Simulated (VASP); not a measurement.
```
CELL_PARAMETERS angstrom
      6.27045     0.00000     0.00000
      0.00000     4.43388     0.00000
      0.00000     0.00000    28.77148
ATOMIC_POSITIONS crystal
  Hg 0.95355 0.00000 0.67116
  Hg 0.50374 0.50000 0.62656
  Hg 0.00101 0.00000 0.52937
  Hg 0.50101 0.50000 0.47063
  Hg 0.00374 0.00000 0.37344
  Hg 0.45355 0.50000 0.32884
  Se 0.26748 0.00000 0.61009
  Se 0.76177 0.50000 0.69960
  Se 0.26246 0.00000 0.45670
  Se 0.76246 0.50000 0.54330
  Se 0.26177 0.00000 0.30040
  Se 0.76748 0.50000 0.38991
```

All values below come from PBE GGA, VASP's PBE PAW potentials (set 64) (plane waves; VASP). Numerical set-up: PREC = Normal, 400 eV cut-off, 3×5×1 Γ-centred mesh, Gaussian smearing of 0.050 eV, potentials Hg Se.

Unless said otherwise, spin-orbit coupling is left out, though it shifts the bands of the heavy elements here.

Q: Predict the energy per atom (σ→0), band gap (on the k-mesh) with the smallest direct gap where there is one.

A: 
The band gap (on the k-mesh) is 0.24 eV and the smallest direct gap (on the k-mesh) is 0.24 eV. The energy per atom (σ→0) is -2005 meV/atom.

The cell is a thin slab with vacuum, built from HgSe (zinc blende): (110) face.
